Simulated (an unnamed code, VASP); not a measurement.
## P2WS2 (2H-WS2 under blue phosphorene, AA'): VASP beside the unnamed code

One calculation is typed for both programs; each brings its own data sets. How far apart do they land? The cell is taken from a series of runs on this material, whose earlier steps may have relaxed, scaled, displaced or heated it; both programs get it as it stands.

Method: plane waves, with VASP 6.6.1 beside it; PBE with D3(BJ), in the unnamed code.

### 1. The structure

The cell holds 5 atoms: 2 S, 1 W and 2 P. Cell: a = 3.193 Å, b = 3.193 Å, c = 25.494 Å, α = 90.0°, β = 90.0°, γ = 120.0°. Vacuum lies along c.

Coordinates:

```cif
data_structure
_symmetry_space_group_name_H-M 'P 1'
_symmetry_Int_Tables_number 1
_cell_length_a 3.1931
_cell_length_b 3.1931
_cell_length_c 25.4939
_cell_angle_alpha 90.000
_cell_angle_beta 90.000
_cell_angle_gamma 120.000
_cell_volume 225.10
loop_
_atom_site_label
_atom_site_type_symbol
_atom_site_fract_x
_atom_site_fract_y
_atom_site_fract_z
_atom_site_occupancy
S1 S 0.33333 0.66667 0.35303 1
S2 S 0.33333 0.66667 0.47566 1
W3 W 0.00000 0.00000 0.41440 1
P4 P 0.66667 0.33333 0.59767 1
P5 P 0.00000 0.00000 0.64697 1
```

### 2. VASP: single point, PBE with D3(BJ)

A single point takes one fixed geometry, so differences don't come from the geometry; what else differs is listed under the comparison.

Lines of VASP's logs that name or quote its potential files are left out.

INCAR

```
SYSTEM = P2WS2
PREC = Accurate
ENCUT = 520
EDIFF = 1E-06
NELM = 120
ISMEAR = -1
SIGMA = 0.02585
LREAL = .FALSE.
ALGO = Normal
GGA = PE
IVDW = 12
NBANDS = 20
LASPH = .TRUE.
LORBIT = 11
LWAVE = .FALSE.
LCHARG = .FALSE.
ISIF = 2
LDIPOL = .TRUE.
IDIPOL = 3
DIPOL = 0.5 0.5 0.496
LVHAR = .TRUE.
GGA_COMPAT = .FALSE.
EFERMI = MIDGAP
NELMDL = -8
KPAR = 2
```

POSCAR

```
P2WS2
1.0
    3.1930604429      0.0000000000      0.0000000000
   -1.5965302215      2.7652714594      0.0000000000
    0.0000000000      0.0000000000     25.4939366541
S W P
2 1 2
Direct
    0.3333333333      0.6666666667      0.3530251182
    0.3333333333      0.6666666667      0.4756563728
    0.0000000000      0.0000000000      0.4143962817
    0.6666666667      0.3333333333      0.5976672795
    0.0000000000      0.0000000000      0.6469748818
```

KPOINTS

```
Automatic mesh
0
Gamma
18 18 1
0 0 0
```

Potentials, in the order of the species: S, W and P (PBE family, release 64).

Command:

```bash
> mpirun -np 2 vasp_std
```

Numbers of over 12 decimals in the logs are rounded to 6 here.

The log of the run:

```text
[banner, memory and clock lines left out]
running    2 mpi-ranks, on    1 nodes
 distrk:  each k-point on    1 cores,    2 groups
 distr:  one band on    1 cores,    1 groups

 POSCAR found type information on POSCAR S W P
 POSCAR found :  3 types and       5 ions
 LDA part: xc-table for (Slater+PW92), standard interpolation
 POSCAR, INCAR and KPOINTS ok, starting setup
 FFT: planning ... GRIDC
 FFT: planning ... GRID_SOFT
 FFT: planning ... GRID
 WAVECAR not read
 entering main loop
       N       E                     dE             d eps       ncg     rms          rms(c)
DAV:   1     0.194845030625E+03    0.19485E+03   -0.10275E+04  1480   0.108E+03
DAV:   2    -0.132523132927E+02   -0.20810E+03   -0.20172E+03  2196   0.211E+02
DAV:   3    -0.352638908394E+02   -0.22012E+02   -0.21788E+02  1760   0.778E+01
DAV:   4    -0.359292254186E+02   -0.66533E+00   -0.66354E+00  2300   0.154E+01
DAV:   5    -0.359422901726E+02   -0.13065E-01   -0.13057E-01  2144   0.211E+00
DAV:   6    -0.359428375892E+02   -0.54742E-03   -0.54732E-03  2452   0.384E-01
DAV:   7    -0.359428522254E+02   -0.14636E-04   -0.14636E-04  2152   0.487E-02
DAV:   8    -0.359428527194E+02   -0.49399E-06   -0.49394E-06  2324   0.746E-03    0.283E+01
DAV:   9    -0.345833120133E+02    0.13595E+01   -0.52287E+00  2180   0.120E+01    0.130E+01
DAV:  10    -0.344370475806E+02    0.14626E+00   -0.20417E+00  1892   0.822E+00    0.643E+00
DAV:  11    -0.343565605225E+02    0.80487E-01   -0.22140E-01  1916   0.329E+00    0.991E-01
DAV:  12    -0.343542584351E+02    0.23021E-02   -0.44749E-02  1912   0.117E+00    0.410E-01
DAV:  13    -0.343529484751E+02    0.13100E-02   -0.84383E-03  2004   0.589E-01    0.257E-01
DAV:  14    -0.343528766178E+02    0.71857E-04   -0.10987E-03  1916   0.210E-01    0.809E-02
[...]
DAV:  19    -0.343529980231E+02   -0.43652E-04   -0.51530E-06  1896   0.807E-03    0.418E-03
DAV:  20    -0.343530150607E+02   -0.17038E-04   -0.17040E-06  1548   0.467E-03    0.170E-03
DAV:  21    -0.343530241823E+02   -0.91215E-05   -0.31002E-07  1352   0.256E-03    0.182E-03
DAV:  22    -0.343530306116E+02   -0.64294E-05   -0.39971E-07  1436   0.168E-03    0.117E-03
DAV:  23    -0.343530348917E+02   -0.42801E-05   -0.21584E-07  1320   0.125E-03    0.387E-04
DAV:  24    -0.343530384860E+02   -0.35943E-05   -0.13280E-07  1176   0.102E-03    0.494E-04
DAV:  25    -0.343530400819E+02   -0.15959E-05   -0.50423E-08  1100   0.665E-04    0.342E-04
DAV:  26    -0.343530405976E+02   -0.51571E-06   -0.94177E-09   904   0.352E-04
   1 F= -.35987078E+02 E0= -.35987078E+02  d E =-.154088E-11
```

Parts of OUTCAR (step 2):

```text
ion  position               nearest neighbor table
   1  0.333  0.667  0.353-   3 2.42   3 2.42   3 2.42
   2  0.333  0.667  0.476-   3 2.42   3 2.42   3 2.42
   3  0.000  0.000  0.414-   2 2.42   2 2.42   2 2.42   1 2.42   1 2.42   1 2.42
   4  0.667  0.333  0.598-   5 2.23   5 2.23   5 2.23
   5  0.000  0.000  0.647-   4 2.23   4 2.23   4 2.23

  LATTYP: Found a hexagonal cell.
 ALAT       =     3.1930604429
 C/A-ratio  =     7.9841697675

 Subroutine GETGRP returns: Found  6 space group operations
 (whereof  6 operations were pure point group operations)

The static configuration has the point symmetry C_3v.

 Found     37 irreducible k-points:

   k-points           NKPTS =     37   k-points in BZ     NKDIM =     37   number of bands    NBANDS=     20

   dimension x,y,z NGX =    24 NGY =   24 NGZ =  192
   dimension x,y,z NGXF=    48 NGYF=   48 NGZF=  384

   ENCUT  =  520.0 eV  38.22 Ry    6.18 a.u.   5.94  5.94 47.40*2*pi/ulx,y,z

   NELECT =      28.0000    total number of electrons

 k-points in reciprocal lattice and weights: Automatic mesh
   0.00000000  0.00000000  0.00000000       0.003
   0.05555556 -0.00000000  0.00000000       0.019
   0.11111111 -0.00000000  0.00000000       0.019
   0.16666667  0.00000000  0.00000000       0.019
   0.22222222  0.00000000  0.00000000       0.019
   0.27777778  0.00000000  0.00000000       0.019
   0.33333333  0.00000000  0.00000000       0.019
   0.38888889  0.00000000  0.00000000       0.019
   0.44444444  0.00000000  0.00000000       0.019
[...]
0.33333333  0.27777778  0.00000000       0.037
   0.33333333  0.33333333  0.00000000       0.006

 dipolmoment           0.000000      0.000000     -0.002768 electrons x Angstroem

 average (electrostatic) potential at core
       1 -92.5199       2 -92.5469       3 -46.8176       4 -89.5555       5 -89.5571

 E-fermi :  -0.1573

 k-point     1 :       0.0000    0.0000    0.0000
  band No.  band energies     occupation
    ...
     10      -2.7243      2.00000
     11      -1.9450      2.00000
     12      -1.3190      2.00000
     13      -1.3190      2.00000
     14      -0.7679      2.00000
     15       1.7787      0.00000
     16       1.7787      0.00000
     17       1.9448      0.00000
     18       1.9448      0.00000
     19       2.7052      0.00000
    ...

 k-point     2 :       0.0556   -0.0000    0.0000
  band No.  band energies     occupation
    ...
     10      -2.7022      2.00000
     11      -1.9010      2.00000
     12      -1.7794      2.00000
     13      -1.4515      2.00000
     14      -0.8046      2.00000
     15       1.7306      0.00000
     16       1.8307      0.00000
     17       1.8713      0.00000
     18       1.9028      0.00000
     19       2.5842      0.00000
    ...

 k-point     3 :       0.1111   -0.0000    0.0000
  band No.  band energies     occupation
    ...
     10      -2.8189      2.00000
     11      -2.6582      2.00000
     12      -1.8205      2.00000
     13      -1.7819      2.00000
     14      -0.9384      2.00000
     15       1.5854      0.00000
     16       1.6794      0.00000
     17       1.7744      0.00000
     18       2.1336      0.00000
     19       2.2001      0.00000
    ...

 Edisp (eV)   -1.63404

  Total      -0.33981    -0.33981    -0.36146     0.00000     0.00000     0.00000
  in kB      -2.41862    -2.41862    -2.57268     0.00000     0.00000     0.00000
  external pressure =       -2.47 kB  Pullay stress =        0.00 kB

  energy-cutoff  :      520.00
  volume of cell :      225.10
      direct lattice vectors                 reciprocal lattice vectors
     3.193060443  0.000000000  0.000000000     0.313179164  0.180814075  0.000000000
    -1.596530221  2.765271459  0.000000000     0.000000000  0.361628149  0.000000000
     0.000000000  0.000000000 25.493936654     0.000000000  0.000000000  0.039225013

 POSITION                                       TOTAL-FORCE (eV/Angst)
 -----------------------------------------------------------------------------------
     -0.00000      1.84351      9.00000         0.000000     -0.000000      0.063403
     -0.00000      1.84351     12.12635        -0.000000     -0.000000     -0.062801
      0.00000      0.00000     10.56459        -0.000000     -0.000000     -0.001079
      1.59653      0.92176     15.23689         0.000000      0.000000      0.101267
      0.00000      0.00000     16.49394         0.000000      0.000000     -0.100790
 -----------------------------------------------------------------------------------
    total drift:                                0.000000     -0.000000      0.000145

  FREE ENERGIE OF THE ION-ELECTRON SYSTEM (eV)
  ---------------------------------------------------
  free  energy   TOTEN  =       -35.9870776263 eV

  energy  without entropy=      -35.9870776263  energy(sigma->0) =      -35.98707763

 vacuum level on the upper side and lower side of the slab         4.595         4.651

 total charge
# of ion       s       p       d       tot
------------------------------------------
    1        1.358   2.357   0.000   3.715
    2        1.360   2.359   0.000   3.719
    3        0.560   0.697   4.220   5.477
    4        1.098   1.376   0.000   2.474
    5        1.095   1.377   0.000   2.472
--------------------------------------------------
tot          5.471   8.165   4.220  17.857

[... 3 further parts left out ...]
```

This run has no spin polarisation, so a moment on W, if there is one, isn't seen. The data set W keeps the semicore shell frozen, which is cheaper and a little less accurate.

### 3. The unnamed code: single point, PBE with D3(BJ)

The unnamed code runs on its default PAW (the set named soft_2) files.

The same cell, functional, mesh and smearing now go to the unnamed code, which takes its cutoff from its data sets.

input.yaml

```yaml
crystal:
  lattice:
    - [3.1930604429, 0.0, 0.0]
    - [-1.5965302215, 2.7652714594, 0.0]
    - [0.0, 0.0, 25.4939366541]
  atoms:
    - { symbol: S, position: [0.3333333333, 0.6666666667, 0.3530251182] }
    - { symbol: W, position: [0.0, 0.0, 0.4143962817] }
    - { symbol: S, position: [0.3333333333, 0.6666666667, 0.4756563728] }
    - { symbol: P, position: [0.6666666667, 0.3333333333, 0.5976672795] }
    - { symbol: P, position: [0.0, 0.0, 0.6469748818] }
kpoints:
  mp_grid: { grid: [18, 18, 1] }
  band_path:
    path: [[0, 0, 0], [0.5, 0, 0], [0.33333333, 0.33333333, 0], [0, 0, 0]]
    npoints: 16
hamiltonian:
  xc: pbe
  dispersion: d3bj
scf:
  occupations: { method: fermi_dirac, width: 0.02585 }
  convergence: { dr2_threshold: 1.0e-10 }
efield:
  axis: 3
  dipole_correction: true
  ramp_position: 0.97
  ramp_width: 0.06
  amplitude: 0
output:
  dos: { projected: true, e_range: [-6, 5] }
  write_potential: true
  write_density: true
  volumetric_format: npy
  elf: true
```

Command:

```bash
> dft run input.yaml --threads 2 --pin off --max-ram 4096MiB --backend cpu --events-out ev --progress --plain --runs-dir out
```

The log of the run:

```text
Engine: dft, aarch64-unknown-linux-gnu
Pseudopotentials: kind: paw
Pseudopotential: S, paw, valence charge 6, recommended cutoff 420 eV (normal), S.paw
Pseudopotential: W, paw, valence charge 14, recommended cutoff 420 eV (normal), W.paw
Pseudopotential: P, paw, valence charge 5, recommended cutoff 420 eV (normal), P.paw
Functional definition: PBE
  parameter kappa = 0.804
  parameter beta = 0.066725
  exchange = pbe_x(kappa = kappa, mu = beta*pi^2/3)
  correlation = pbe_c(beta = beta)
Crystal: 5 atoms, lattice volume = 225.103 Å³
Basis set: ecut = 420 eV, 4453 PW (Γ)
Bands: 23, of which v1, the nominal top of the filled ones, is band 18 counted from 1 (17 counted from 0)
Symmetry: 6 space group operations
Space group: P3m1 (ITA 156), of the structure as read, at distance tolerance 6.1e-5 Å
k-points: 37 of 324 (time reversal used)
Non-local potential: S, projectors of the file, l = 0: 2, l = 1: 2, l = 2: 2
Non-local potential: W, projectors of the file, l = 0: 3, l = 1: 2, l = 2: 2, l = 3: 1
Non-local potential: P, projectors of the file, l = 0: 2, l = 1: 2, l = 2: 2
PAW form: soft (Blöchl's): semilocal exchange-correlation on the pseudo side does not see the compensation charge
PAW one-centre angular grid: S, 110 points (default); XC on 64 Gauss nodes
PAW one-centre angular grid: W, 590 points (default); XC on 64 Gauss nodes
PAW one-centre angular grid: P, 110 points (default); XC on 64 Gauss nodes
Initial density: superposition of atomic densities (neutral atoms: chi_scale 0, normalization atom), corrected by the library's trained network
Initial wavefunctions: pseudopotential atomic-orbital guess
Functional: x = pbe(κ = 0.804, μ = 0.219515), c = pbe(β = 0.066725)
SCF iter   1: F=—  HF=-13704.284969 eV  |F-HF|=—  |Δ(HF+E_count)|=         —  Δρ=2.85e-3  dr2=2.38e-2  ethr=1.77e-3  p=0.013 e·Å  D=1.03e-2 V/Å  ΔV_dip=-0.26 eV  dr2_dipole=3.22e-5  V_vac-E_F(+/−)=4.70/4.96 eV  ⟨swp⟩=10.5  Hψ=5805  notcnv=0
efield: sawtooth ramp at fractional position 0.9700 (set: `efield.ramp_position`, or a place that a band, a saddle search or an elastic batch's reference lends), width 0.0600; the density the first Hamiltonian is built on has a dipole p = 0.013 e·Å; the dipole correction subtracts the counter field D = 1.03e-2 V/Å, which shifts the + side's vacuum level by -0.26 eV against the − side's; the planar-averaged density in the ramp window peaks in size at 2.6e-5 e/Å³
preconditioner: auto → none  [insulator: Δε(μ)=1.297 eV  Ē_g=8.506 eV  σ=0.026 eV  W_gap=1.00  n_scr=16 (ndim 8)  ℏωp=13.1 eV  f_vac=0.563  D(μ)=0.00/eV (n_scr^D=0)  ε∞_Penn≈3.4]
SCF iter   2: F=—  HF=-13704.301220 eV  |F-HF|=—  |Δ(HF+E_count)|=   1.63e-2  Δρ=2.96e-3  dr2=1.19e-1  ethr=6.60e-5  p=0.017 e·Å  D=1.39e-2 V/Å  ΔV_dip=-0.35 eV  dr2_dipole=7.74e-3  V_vac-E_F(+/−)=4.75/5.10 eV  ⟨swp⟩=4.6  Hψ=2457  notcnv=0  defer=34
SCF iter   3: F=—  HF=-13704.290698 eV  |F-HF|=—  |Δ(HF+E_count)|=   1.05e-2  Δρ=1.57e-3  dr2=3.31e-2  ethr=6.60e-5  p=-0.006 e·Å  D=-4.43e-3 V/Å  ΔV_dip=0.11 eV  dr2_dipole=6.64e-3  V_vac-E_F(+/−)=4.81/4.69 eV  ⟨swp⟩=4.1  Hψ=1856  notcnv=0  defer=34
SCF iter   4: F=—  HF=-13704.288682 eV  |F-HF|=—  |Δ(HF+E_count)|=   2.02e-3  Δρ=1.11e-3  dr2=6.54e-3  ethr=6.60e-5  p=0.012 e·Å  D=9.58e-3 V/Å  ΔV_dip=-0.24 eV  dr2_dipole=1.63e-3  V_vac-E_F(+/−)=4.73/4.97 eV  ⟨swp⟩=2.9  Hψ=1500  notcnv=0  defer=34
SCF iter   5: F=—  HF=-13704.288706 eV  |F-HF|=—  |Δ(HF+E_count)|=   2.37e-5  Δρ=5.04e-4  dr2=9.45e-4  ethr=1.82e-5  p=0.004 e·Å  D=3.03e-3 V/Å  ΔV_dip=-0.08 eV  dr2_dipole=2.14e-6  V_vac-E_F(+/−)=4.79/4.87 eV  ⟨swp⟩=2.1  Hψ=1080  notcnv=0  defer=34
SCF iter   6: F=—  HF=-13704.288831 eV  |F-HF|=—  |Δ(HF+E_count)|=   1.25e-4  Δρ=2.41e-4  dr2=1.18e-4  ethr=2.62e-6  p=0.004 e·Å  D=2.95e-3 V/Å  ΔV_dip=-0.08 eV  dr2_dipole=1.52e-5  V_vac-E_F(+/−)=4.77/4.85 eV  ⟨swp⟩=2.1  Hψ=1176  notcnv=0  defer=34
SCF iter   7: F=—  HF=-13704.288890 eV  |F-HF|=—  |Δ(HF+E_count)|=   5.98e-5  Δρ=1.16e-4  dr2=1.26e-5  ethr=3.27e-7  p=0.003 e·Å  D=2.37e-3 V/Å  ΔV_dip=-0.06 eV  dr2_dipole=4.72e-7  V_vac-E_F(+/−)=4.78/4.84 eV  ⟨swp⟩=2.1  Hψ=1255  notcnv=0  defer=34
SCF iter   8: F=—  HF=-13704.288918 eV  |F-HF|=—  |Δ(HF+E_count)|=   2.71e-5  Δρ=2.92e-5  dr2=9.04e-7  ethr=3.50e-8  p=0.003 e·Å  D=2.28e-3 V/Å  ΔV_dip=-0.06 eV  dr2_dipole=8.36e-9  V_vac-E_F(+/−)=4.78/4.83 eV  ⟨swp⟩=2.1  Hψ=1351  notcnv=0  defer=34
SCF iter   9: F=—  HF=-13704.288850 eV  |F-HF|=—  |Δ(HF+E_count)|=   6.74e-5  Δρ=5.99e-6  dr2=3.85e-8  ethr=2.51e-9  p=0.003 e·Å  D=2.29e-3 V/Å  ΔV_dip=-0.06 eV  dr2_dipole=1.02e-10  V_vac-E_F(+/−)=4.78/4.83 eV  ⟨swp⟩=2.5  Hψ=1599  notcnv=0  defer=34
SCF iter  10: F=—  HF=-13704.288850 eV  |F-HF|=—  |Δ(HF+E_count)|=   7.47e-8  Δρ=1.17e-6  dr2=1.49e-9  ethr=1.07e-10  p=0.003 e·Å  D=2.30e-3 V/Å  ΔV_dip=-0.06 eV  dr2_dipole=5.27e-11  V_vac-E_F(+/−)=4.78/4.83 eV  ⟨swp⟩=2.1  Hψ=1457  notcnv=0  defer=34
SCF iter  11: F=—  HF=-13704.288850 eV  |F-HF|=—  |Δ(HF+E_count)|=   6.08e-9  Δρ=2.70e-7  dr2=6.52e-10  ethr=4.14e-12  p=0.003 e·Å  D=2.30e-3 V/Å  ΔV_dip=-0.06 eV  dr2_dipole=1.91e-11  V_vac-E_F(+/−)=4.78/4.83 eV  ⟨swp⟩=2.7  Hψ=1738  notcnv=0  defer=34
SCF iter  12: F=—  HF=-13704.288850 eV  |F-HF|=—  |Δ(HF+E_count)|=  2.64e-10  Δρ=2.26e-7  dr2=8.30e-10  ethr=1.81e-12  p=0.003 e·Å  D=2.30e-3 V/Å  ΔV_dip=-0.06 eV  dr2_dipole=1.15e-10  V_vac-E_F(+/−)=4.78/4.83 eV  ⟨swp⟩=2.0  Hψ=1181  notcnv=0  defer=34
SCF iter  13: F=-13704.288850 eV  HF=-13704.288850 eV  |F-HF|=7.46e-11  |Δ(HF+E_count)|=  4.73e-11  Δρ=7.35e-8  dr2=8.74e-11  ethr=1.00e-12  p=0.003 e·Å  D=2.30e-3 V/Å  ΔV_dip=-0.06 eV  dr2_dipole=1.91e-11  V_vac-E_F(+/−)=4.78/4.83 eV  ⟨swp⟩=7.3  Hψ=2615  notcnv=0
SCF 1 converged in 13 iterations: F = -13704.288850 eV  dr2 = 8.74e-11
  greatest PAW one-centre occupation: 1.000 electrons in one spin orbital (limit 2), on the W atom at site 1 (counted from 0), in its partial waves of l = 0
NSCF: frozen V_eff on 49 k-points
efield: sawtooth ramp at fractional position 0.9700 (kept from the solve that this one continues, or follows in the run), width 0.0600; the density the first Hamiltonian is built on has a dipole p = 0.003 e·Å; the dipole correction subtracts the counter field D = 2.30e-3 V/Å, which shifts the + side's vacuum level by -0.06 eV against the − side's; the planar-averaged density in the ramp window peaks in size at 1.4e-6 e/Å³
WARN: The output density's exchange-correlation potential varies sharply where the density is thin. Do not read a vacuum level from v_tot or v_xc, or from such a field of the output density. On a cell that repeats whose density bears no net charge and no dipole along the vacuum's axis use v_es (v_loc + v_h of the components); under efield.dipole_correction with no amplitude use v_es + v_field, which holds any externa [...]
SCF converged after 13 iterations
Free energy (F): -13704.288850 eV
Harris-Foulkes:  -13704.288850 eV  (|F-HF|=7.46e-11)
Internal energy: -13704.288850 eV  (E = F + TS)
E sigma→0 (E₀):  -13704.288850 eV
Fermi energy:    1.268678 eV
Dipole field:    D = 0.002299 V/Å  (p = 0.002859 e·Å, saw-weighted, corrected)
Work function:   Φ+ = 4.7752 eV   Φ− = 4.8338 eV
Levels:          The Fermi level and band energies are counted from a zero that moves with the ramp; work functions are not
--- Per-component energies (eV) ---
  E_band       = -518.855816
  E_kinetic    = 806.313129
  E_local      = -26016.449044  (includes V_loc(G=0)·N_el)
  E_nonlocal   = 125.588098
  E_hartree    = 12625.808337
  E_xc         = -584.594649
  E_vxc        = -535.800629  (∫ρ·V_xc dr)
  E_paw        = -10901.837455  (= ΣΔE_a)
  E_vpaw       = -150.183130  (= ΣTr[D̂ρ^β])
  E_aug_tail   = -0.000053  (compensation charges beyond the density's cutoff)
  E_efield     = 0.000003  (sawtooth field / dipole correction)
  E_vefield    = 0.058792  (∫n·V_field dr)
  E_ewald      = 10242.517005
  E_disp       = -1.634222  (pairwise vdW)
  E_smearing   = -0.000000  (= −TS)
  E_closure    = -0.000000  (closes the sum)
  Σ components = -13704.288850   (vs F -13704.288850, Δ=0.00e0)
--- Band table (eV; the first three rows and the last of 37) ---
  k-point 0: bands = [... 14 lower, -0.5067, 0.0887, 0.0887, 0.6826, 3.2061, 3.2061, 3.3767, 3.3767, ... 1 higher]
  k-point 1: bands = [... 14 lower, -0.4636, -0.3730, -0.0435, 0.6457, 3.1584, 3.2625, 3.3004, 3.3342, ... 1 higher]
  k-point 2: bands = [... 14 lower, -1.2311, -0.3813, -0.3734, 0.5112, 3.0174, 3.1081, 3.2071, 3.5652, ... 1 higher]
  k-point 36: bands = [... 14 lower, -2.0452, -1.9544, -1.8962, 0.3574, 1.8823, 2.1214, 3.6653, 4.3895, ... 1 higher]
```

Wall time 22 s (2 threads of Arm Neoverse V1, shared host); peak memory 0.55 GiB.

### 4. Differences

Known differences besides the potentials themselves: the data sets hold 36 valence electrons in the unnamed code (on its default PAW (the set named soft_2) files) and 28 in VASP; the cutoff is 420 eV in the unnamed code and 520 eV in VASP. Total energies have different zeros and are not compared.

Compared:

```tsv
quantity	unnamed code	VASP	difference
gap on the k mesh (eV)	1.200	1.221	-0.021
```

A gap on the mesh is an upper bound, since the band edges may lie between its points; neither run holds spin-orbit coupling, which can move the band edges of a compound of W. Where the cell holds vacuum, a pressure given here is an average over it and none of the material.

### 5. What came out

```json
{"difference in gap on the k mesh (single point, PBE with D3(BJ))": "-0.021 eV"}
```

The difference in gap on the k mesh is -0.021 eV (single point, PBE with D3(BJ)), within the 0.08 eV picked in this series as the mark of a large difference. The data sets hold unlike numbers of valence electrons (36 in the unnamed code and 28 in VASP), so part of the differences may come from the potentials. Such differences can come from data sets, numerical settings and the points named under the comparisons, not from the functional's error against experiment.

[Lines on the potential files, build, host, timing and source positions are cut from VASP's logs without a mark.]

[Logs are printed without paths, hosts, clocks, repeated set-up lines and the standing remarks that a program may print on its own settings, such as how far it seeks lower states.]

[Hosts, paths, dates, database ids (printed as entryN), source tags and the programs' standing remarks are cut or masked in the printed files.]

[VASP runs that did not converge can be left out without a line of their own.]
